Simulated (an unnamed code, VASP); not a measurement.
# Si (generalised stacking fault on (111) of Si (shuffle set)): VASP beside the unnamed code, part 2 of 2

One calculation is typed for both programs; each brings its own data sets. How far apart do they land? The cell is taken from a series of runs on this material, whose earlier steps may have relaxed, scaled, displaced or heated it; both programs get it as it stands.

VASP 6.6.1 and the unnamed code.

So far. Step 2 (VASP: single point, PBE, pair 1): The run ends at a pressure of -0.14 GPa, with forces up to 0.66 eV/Å.

### Step 4. Differences

Known differences besides the potentials themselves: the cutoff is 420 eV in the unnamed code and 500 eV in VASP. Total energies have different zeros and are not compared.

Compared:

```
              quantity  unnamed  VASP  difference
        pressure (GPa)   -0.06  -0.14       +0.08
gap on the k mesh (eV)   0.280  0.282      -0.001
```

Forces on 7 of the 16 atoms, those with the largest forces and the largest differences (eV/Å; atoms numbered as in POSCAR):

```
atom        unnamed x, y, z           VASP x, y, z
 Si1   0.659, 0.037, -0.028   0.661, 0.037, -0.026
 Si2  -0.156, -0.042, 0.018  -0.156, -0.042, 0.017
 Si3   0.155, -0.011, 0.000   0.155, -0.011, 0.000
Si12  -0.030, 0.002, -0.011  -0.030, 0.002, -0.011
Si14   -0.155, 0.011, 0.000   -0.155, 0.011, 0.000
Si15   0.156, 0.042, -0.018   0.156, 0.042, -0.017
Si16  -0.659, -0.037, 0.028  -0.661, -0.037, 0.026
```

The forces differ by 0.7 meV/Å r.m.s., which is 0.5 % of the r.m.s. force of 0.143 eV/Å (both taken over all components). A gap on the mesh is an upper bound, since the band edges may lie between its points.

### Step 5. VASP: single point, PBE, pair 2

A single point takes one fixed geometry, so differences don't come from the geometry; what else differs is listed under the comparison.

The input, INCAR:

```
SYSTEM = Si
PREC = Accurate
ENCUT = 500
EDIFF = 1E-06
NELM = 120
ISMEAR = -1
SIGMA = 0.025
LREAL = .FALSE.
ALGO = Normal
GGA = PE
NBANDS = 48
LORBIT = 11
LWAVE = .FALSE.
LCHARG = .FALSE.
ISIF = 2
LASPH = .TRUE.
GGA_COMPAT = .FALSE.
EFERMI = MIDGAP
KPAR = 4
```

The input, POSCAR:

```
Si
1.0
    3.8671600000      0.0000000000      0.0000000000
    1.9335800000      3.3490600000      0.0000000000
   -2.2558500000      1.1163500000     25.2602300000
Si
16
Direct
    0.2185900000      0.9028600000      0.2914600000
    0.9088600000      0.5590200000      0.3229300000
    0.9791800000      0.5277800000      0.4166900000
    0.6692900000      0.1840200000      0.4479400000
    0.7396000000      0.1527800000      0.5416900000
    0.4297000000      0.8090200000      0.5729400000
    0.5000200000      0.7777800000      0.6666900000
    0.1901200000      0.4340200000      0.6979400000
    0.2604400000      0.4027800000      0.7916900000
    0.9505400000      0.0590200000      0.8229400000
    0.0208600000      0.0277800000      0.9166900000
    0.7109600000      0.6840200000      0.9479400000
    0.7812700000      0.6527800000      0.0416900000
    0.4713800000      0.3090200000      0.0729400000
    0.5417000000      0.2777800000      0.1667000000
    0.2319700000      0.9339400000      0.1981700000
```

The input, KPOINTS:

```
Automatic mesh
0
Gamma
5 5 1
0 0 0
```

PAW data sets: Si (PBE family, release 64).

Run with:

```
mpirun -np 4 vasp_std
```

Numbers of over 12 decimals in the logs are rounded to 6 here.

Output:

```text
[... set-up lines as in an earlier step ...]
 entering main loop
       N       E                     dE             d eps       ncg     rms          rms(c)
DAV:   1     0.146924295094E+03    0.14692E+03   -0.23640E+04  1248   0.107E+03
DAV:   2    -0.749125517785E+02   -0.22184E+03   -0.20811E+03  1560   0.162E+02
DAV:   3    -0.876012631099E+02   -0.12689E+02   -0.12456E+02  1616   0.351E+01
DAV:   4    -0.878644528077E+02   -0.26319E+00   -0.26189E+00  1584   0.625E+00
[...]
DAV:  12    -0.864938528046E+02   -0.21611E-05   -0.24255E-06  1336   0.567E-03    0.111E-02
DAV:  13    -0.864938564260E+02   -0.36214E-05   -0.47524E-06  1432   0.799E-03    0.234E-03
DAV:  14    -0.864938564642E+02   -0.38265E-07   -0.22423E-07   960   0.186E-03
   1 F= -.86493856E+02 E0= -.86493854E+02  d E =-.481088E-05
```

Hardware: 4 MPI ranks of AMD EPYC 9R45 (Zen 5), shared host.

Parts of OUTCAR (step 5):

```text
  Total        0.3721285      0.5399866     -0.7942010     -0.0284195     -0.0516095      1.2706299
  in kB        1.8224314      2.6444857     -3.8894541     -0.1391795     -0.2527480      6.2226772
  external PRESSURE =       0.1924877 kB  Pullay stress =       0.0000000 kB

 POSITION                                       TOTAL-FORCE (eV/Angst)
 -----------------------------------------------------------------------------------
      1.93358      3.34910      7.36235         0.333738      0.008683      0.004207
      3.86714      2.23269      8.15729        -0.080474     -0.010167     -0.030921
      3.86716      2.23274     10.52569         0.079469     -0.003104      0.011300
      1.93358      1.11635     11.31507        -0.013235      0.000345     -0.012830
      1.93359      1.11639     13.68321         0.014515     -0.000832      0.012288
      1.93356      3.34906     14.47260        -0.003010      0.000435     -0.011672
      1.93360      3.34909     16.84074         0.002834     -0.000497      0.011802
     -0.00001      2.23270     17.63012        -0.000747      0.000417     -0.011735
      0.00004      2.23274     19.99827         0.000747     -0.000417      0.011735
      1.93358      1.11635     20.78765        -0.002834      0.000497     -0.011802
     -1.93353      1.11638     23.15580         0.003010     -0.000435      0.011672
      1.93359      3.34906     23.94518        -0.014515      0.000832     -0.012288
      4.18945      2.23274      1.05310         0.013235     -0.000345      0.012830
      2.25588      1.11635      1.84248        -0.079469      0.003104     -0.011300
      2.25590      1.11640      4.21088         0.080474      0.010167      0.030921
      2.25587      3.34905      5.00582        -0.333738     -0.008683     -0.004207
 -----------------------------------------------------------------------------------
    total drift:                               -0.000000      0.000000     -0.000002

  FREE ENERGIE OF THE ION-ELECTRON SYSTEM (eV)
  ---------------------------------------------------
  free  energy   TOTEN  =       -86.4938564642 eV

  energy  without entropy=      -86.4938516534  energy(sigma->0) =      -86.49385406

[... 1 part as in an earlier step ...]

[... 2 further parts left out ...]
[key lines of the parts left out:]
E-fermi :   5.9322
```

The run ends at a pressure of 0.02 GPa, with forces up to 0.33 eV/Å.

### Step 6. The unnamed code: single point, PBE, pair 2

The same cell, functional, mesh and smearing now go to the unnamed code, which takes its cutoff from its data sets.

The cell is taken from a series of runs on this material, whose earlier steps may have relaxed, scaled, displaced or heated it; both programs get it as it stands.

The input, input.yaml:

```yaml
crystal:
  lattice:
    - [3.86716, 0.0, 0.0]
    - [1.93358, 3.34906, 0.0]
    - [-2.25585, 1.11635, 25.26023]
  atoms:
    - { symbol: Si, position: [0.21859, 0.90286, 0.29146] }
    - { symbol: Si, position: [0.90886, 0.55902, 0.32293] }
    - { symbol: Si, position: [0.97918, 0.52778, 0.41669] }
    - { symbol: Si, position: [0.66929, 0.18402, 0.44794] }
    - { symbol: Si, position: [0.7396, 0.15278, 0.54169] }
    - { symbol: Si, position: [0.4297, 0.80902, 0.57294] }
    - { symbol: Si, position: [0.50002, 0.77778, 0.66669] }
    - { symbol: Si, position: [0.19012, 0.43402, 0.69794] }
    - { symbol: Si, position: [0.26044, 0.40278, 0.79169] }
    - { symbol: Si, position: [0.95054, 0.05902, 0.82294] }
    - { symbol: Si, position: [0.02086, 0.02778, 0.91669] }
    - { symbol: Si, position: [0.71096, 0.68402, 0.94794] }
    - { symbol: Si, position: [0.78127, 0.65278, 0.04169] }
    - { symbol: Si, position: [0.47138, 0.30902, 0.07294] }
    - { symbol: Si, position: [0.5417, 0.27778, 0.1667] }
    - { symbol: Si, position: [0.23197, 0.93394, 0.19817] }
kpoints:
  mp_grid: { grid: [5, 5, 1] }
hamiltonian:
  xc: pbe
scf:
  occupations: { method: fermi_dirac, width: 0.025 }
output:
  forces: true
  stress: true
  populations: true
  dos:
    method: { smearing: { sigma: 0.08 } }
    de: 0.1
    projected: { site_lists: { Si: [Si] } }
  eigenvalues: true
  write_density: true
  write_potential: true
  volumetric_format: npy
```

Run with:

```
dft run input.yaml --threads 4 --pin off --max-ram 8192MiB --backend cpu --events-out ev --progress --plain --runs-dir out
```

Output:

```text
[...]
Crystal: 16 atoms, lattice volume = 327.154 Å³
Basis set: ecut = 420 eV, 6445 PW (Γ), exchange–correlation on 54×54×360 points (8 copies of the dense FFT grid, shifted against one another)
Bands: 48, of which v1, the nominal top of the filled ones, is band 32 counted from 1 (31 counted from 0)
Symmetry: 2 space group operations
[...]
k-points: 13 of 25
[...]
--- Löwdin populations: 16 sites ---
  site symbol       q [e]
     0     Si      3.9650
     1     Si      3.9612
     2     Si      3.9636
     3     Si      3.9632
     4     Si      3.9633
     5     Si      3.9633
     6     Si      3.9633
     7     Si      3.9633
[...]
12     Si      3.9632
    13     Si      3.9636
    14     Si      3.9612
    15     Si      3.9650
  spilling = 0.009179 (of n_electrons = 64.000000)
[key lines of the parts left out:]
SCF converged after 6 iterations
Free energy (F): -10172.657158 eV
Fermi energy:    6.326114 eV
P = ⅓ Tr σ = 0.0999 GPa (0.999 kbar)
```

Run time: 3.7 s. Hardware: 4 threads of Intel Xeon Platinum 8488C (Sapphire Rapids), shared host; peak memory 0.9 GiB.

### Step 7. Differences

The two programs side by side:

```
              quantity  unnamed  VASP  difference
        pressure (GPa)    0.10   0.02       +0.08
gap on the k mesh (eV)   0.472  0.474      -0.002
```

Forces on 7 of the 16 atoms, those with the largest forces and the largest differences (eV/Å; atoms numbered as in POSCAR):

```
atom         unnamed x, y, z            VASP x, y, z
 Si1     0.332, 0.009, 0.004     0.334, 0.009, 0.004
 Si2  -0.081, -0.010, -0.031  -0.080, -0.010, -0.031
 Si3    0.079, -0.003, 0.011    0.079, -0.003, 0.011
Si12   -0.014, 0.001, -0.012   -0.015, 0.001, -0.012
Si14   -0.079, 0.003, -0.011   -0.079, 0.003, -0.011
Si15     0.081, 0.010, 0.031     0.080, 0.010, 0.031
Si16  -0.332, -0.009, -0.004  -0.334, -0.009, -0.004
```

The forces differ by 0.3 meV/Å r.m.s., which is 0.5 % of the r.m.s. force of 0.073 eV/Å (both taken over all components). A gap on the mesh is an upper bound, since the band edges may lie between its points.

### Step 8. VASP: single point, PBE, pair 3

With cell and atoms fixed, the geometry can't cause a difference; cores, projectors, grids and the points listed under the comparison can.

Changes to INCAR since step 5:

```diff
@@ -2,3 +2,3 @@
 PREC = Accurate
-ENCUT = 500
+ENCUT = 400
 EDIFF = 1E-06
```

The input, POSCAR:

```
Si
1.0
    3.8671600000      0.0000000000      0.0000000000
    1.9335800000      3.3490600000      0.0000000000
    2.2558500000      1.1163500000     25.2602300000
Si
16
Direct
    0.8785600000      0.9028600000      0.2914600000
    0.5321100000      0.5590200000      0.3229300000
    0.4930500000      0.5277800000      0.4166900000
    0.1467000000      0.1840200000      0.4479400000
    0.1076300000      0.1527800000      0.5416900000
    0.7612800000      0.8090200000      0.5729400000
    0.7222200000      0.7777800000      0.6666900000
    0.3758600000      0.4340200000      0.6979400000
    0.3368000000      0.4027800000      0.7916900000
    0.9904400000      0.0590200000      0.8229400000
    0.9513800000      0.0277800000      0.9166900000
    0.6050300000      0.6840200000      0.9479400000
    0.5659600000      0.6527800000      0.0416900000
    0.2196100000      0.3090200000      0.0729400000
    0.1805500000      0.2777800000      0.1667000000
    0.8341000000      0.9339400000      0.1981700000
```

The input, KPOINTS:

```
Automatic mesh
0
Gamma
8 8 1
0 0 0
```

Run with:

```
mpirun -np 4 vasp_std
```

Output:

```text
[... set-up lines as in an earlier step ...]
 entering main loop
       N       E                     dE             d eps       ncg     rms          rms(c)
DAV:   1     0.123423732123E+03    0.12342E+03   -0.20602E+04  3264   0.891E+02
DAV:   2    -0.770637849087E+02   -0.20049E+03   -0.18763E+03  4128   0.149E+02
DAV:   3    -0.878556988650E+02   -0.10792E+02   -0.10655E+02  4176   0.319E+01
DAV:   4    -0.880689055531E+02   -0.21321E+00   -0.21241E+00  4184   0.558E+00
[...]
DAV:  12    -0.867275880784E+02   -0.19272E-05   -0.20688E-06  3240   0.525E-03    0.131E-02
DAV:  13    -0.867275918131E+02   -0.37347E-05   -0.47135E-06  3680   0.796E-03    0.324E-03
DAV:  14    -0.867275917298E+02    0.83320E-07   -0.26821E-07  2400   0.200E-03
   1 F= -.86727592E+02 E0= -.86727591E+02  d E =-.956498E-06
```

Parts of OUTCAR (step 8):

```text
  Total       -0.1978295     -0.0339857     -0.2360232      0.0272212     -0.0521638     -1.2681893
  in kB       -0.9688340     -0.1664387     -1.1558805      0.1333110     -0.2554627     -6.2107251
  external PRESSURE =      -0.7637177 kB  Pullay stress =       0.0000000 kB

 POSITION                                       TOTAL-FORCE (eV/Angst)
 -----------------------------------------------------------------------------------
      5.80077      3.34910      7.36235        -0.333423      0.007838     -0.005457
      3.86715      2.23269      8.15729         0.072346     -0.010239     -0.019031
      3.86720      2.23274     10.52569        -0.078034     -0.003269      0.000594
      1.93362      1.11635     11.31507         0.014526      0.000558     -0.001897
      1.93361      1.11639     13.68321        -0.014995     -0.000877      0.001429
      5.80076      3.34906     14.47260         0.003712      0.000504     -0.000842
      5.80079      3.34909     16.84074        -0.004048     -0.000599      0.000948
      3.86717      2.23270     17.63012         0.002104      0.000515     -0.000921
      3.86720      2.23274     19.99827        -0.002104     -0.000515      0.000921
      5.80074      1.11635     20.78765         0.004048      0.000599     -0.000948
      5.80077      1.11638     23.15580        -0.003712     -0.000504      0.000842
      5.80077      3.34906     23.94518         0.014995      0.000877     -0.001429
      3.54491      2.23274      1.05310        -0.014526     -0.000558      0.001897
      1.61132      1.11635      1.84248         0.078034      0.003269     -0.000594
      1.61138      1.11640      4.21088        -0.072346      0.010239      0.019031
      5.47849      3.34905      5.00582         0.333423     -0.007838      0.005457
 -----------------------------------------------------------------------------------
    total drift:                               -0.000001      0.000002     -0.000031

  FREE ENERGIE OF THE ION-ELECTRON SYSTEM (eV)
  ---------------------------------------------------
  free  energy   TOTEN  =       -86.7275917298 eV

  energy  without entropy=      -86.7275907733  energy(sigma->0) =      -86.72759125

[... 3 further parts left out ...]
[key lines of the parts left out:]
E-fermi :   5.9427
```

The run ends at a pressure of -0.08 GPa, with forces up to 0.33 eV/Å.

### Step 9. The unnamed code: single point, PBE, pair 3

The same cell, functional, mesh and smearing now go to the unnamed code, which takes its cutoff from its data sets.

The cell is taken from a series of runs on this material, whose earlier steps may have relaxed, scaled, displaced or heated it; both programs get it as it stands.

The input, input.yaml:

```yaml
crystal:
  lattice:
    - [3.86716, 0.0, 0.0]
    - [1.93358, 3.34906, 0.0]
    - [2.25585, 1.11635, 25.26023]
  atoms:
    - { symbol: Si, position: [0.87856, 0.90286, 0.29146] }
    - { symbol: Si, position: [0.53211, 0.55902, 0.32293] }
    - { symbol: Si, position: [0.49305, 0.52778, 0.41669] }
    - { symbol: Si, position: [0.1467, 0.18402, 0.44794] }
    - { symbol: Si, position: [0.10763, 0.15278, 0.54169] }
    - { symbol: Si, position: [0.76128, 0.80902, 0.57294] }
    - { symbol: Si, position: [0.72222, 0.77778, 0.66669] }
    - { symbol: Si, position: [0.37586, 0.43402, 0.69794] }
    - { symbol: Si, position: [0.3368, 0.40278, 0.79169] }
    - { symbol: Si, position: [0.99044, 0.05902, 0.82294] }
    - { symbol: Si, position: [0.95138, 0.02778, 0.91669] }
    - { symbol: Si, position: [0.60503, 0.68402, 0.94794] }
    - { symbol: Si, position: [0.56596, 0.65278, 0.04169] }
    - { symbol: Si, position: [0.21961, 0.30902, 0.07294] }
    - { symbol: Si, position: [0.18055, 0.27778, 0.1667] }
    - { symbol: Si, position: [0.8341, 0.93394, 0.19817] }
kpoints:
  mp_grid: { grid: [8, 8, 1] }
hamiltonian:
  xc: pbe
scf:
  occupations: { method: fermi_dirac, width: 0.025 }
output:
  forces: true
```

Run with:

```
dft run input.yaml --threads 4 --pin off --max-ram 8192MiB --backend cpu --events-out ev --progress --plain --runs-dir out
```

Output:

```text
[...]
Crystal: 16 atoms, lattice volume = 327.154 Å³
Basis set: ecut = 420 eV, 6445 PW (Γ), exchange–correlation on 54×54×360 points (8 copies of the dense FFT grid, shifted against one another)
Bands: 48, of which v1, the nominal top of the filled ones, is band 32 counted from 1 (31 counted from 0)
Symmetry: 2 space group operations
[...]
k-points: 34 of 64
[...]
atom   5  Si    -0.01495410    -0.00088116     0.00143927
  atom   6  Si     0.00371241     0.00049498    -0.00082443
  atom   7  Si    -0.00402031    -0.00058420     0.00093267
  atom   8  Si     0.00210080     0.00051227    -0.00093222
[...]
atom  13  Si    -0.01458869    -0.00054749     0.00190105
  atom  14  Si     0.07783039     0.00327616    -0.00061014
  atom  15  Si    -0.07255144     0.01020437     0.01874586
  atom  16  Si     0.33198562    -0.00770133     0.00592749
  max |Σ_I F_I| component: 5.55e-17 eV/Å
[key lines of the parts left out:]
SCF converged after 6 iterations
Free energy (F): -10172.892762 eV
Fermi energy:    6.336338 eV
```

Run time: 5.2 s. Hardware: 4 threads of Intel Xeon Platinum 8488C (Sapphire Rapids), shared host; peak memory 1 GiB.

### Step 10. Differences

What differs besides the data sets and the points named for the pairs above, as far as they apply: the cutoff is 420 eV in the unnamed code and 400 eV in VASP. Total energies have different zeros and are not compared.

The two programs side by side:

```
              quantity  unnamed  VASP  difference
gap on the k mesh (eV)   0.510  0.512      -0.002
```

Forces on 7 of the 16 atoms, those with the largest forces and the largest differences (eV/Å; atoms numbered as in POSCAR):

```
atom        unnamed x, y, z           VASP x, y, z
 Si1  -0.332, 0.008, -0.006  -0.333, 0.008, -0.005
 Si2  0.073, -0.010, -0.019  0.072, -0.010, -0.019
 Si3  -0.078, -0.003, 0.001  -0.078, -0.003, 0.001
Si12   0.015, 0.001, -0.001   0.015, 0.001, -0.001
Si14   0.078, 0.003, -0.001   0.078, 0.003, -0.001
Si15   -0.073, 0.010, 0.019   -0.072, 0.010, 0.019
Si16   0.332, -0.008, 0.006   0.333, -0.008, 0.005
```

The forces differ by 0.3 meV/Å r.m.s., which is 0.4 % of the r.m.s. force of 0.072 eV/Å (both taken over all components). A gap on the mesh is an upper bound, since the band edges may lie between its points.

### Step 11. Results

```json
{
  "r.m.s. force difference (single point, PBE, pair 1)": "0.65 meV/Å",
  "r.m.s. force difference (single point, PBE, pair 2)": "0.33 meV/Å",
  "r.m.s. force difference (single point, PBE, pair 3)": "0.32 meV/Å"
}
```

In words: The r.m.s. force difference is 0.65 meV/Å (single point, PBE, pair 1), within the 12 meV/Å picked in this series as the mark of a large difference. 7 further pairs of this series are not shown here. Such differences can come from data sets, numerical settings and the points named under the comparisons, not from the functional's error against experiment.

[Lines on the potential files, build, host, timing and source positions are cut from VASP's logs without a mark.]

[Logs are printed without paths, hosts, clocks, repeated set-up lines and the standing remarks that a program may print on its own settings, such as how far it seeks lower states.]

[Hosts, paths, dates, database ids (printed as entryN), source tags and the programs' standing remarks are cut or masked in the printed files.]

[VASP runs that did not converge can be left out without a line of their own.]
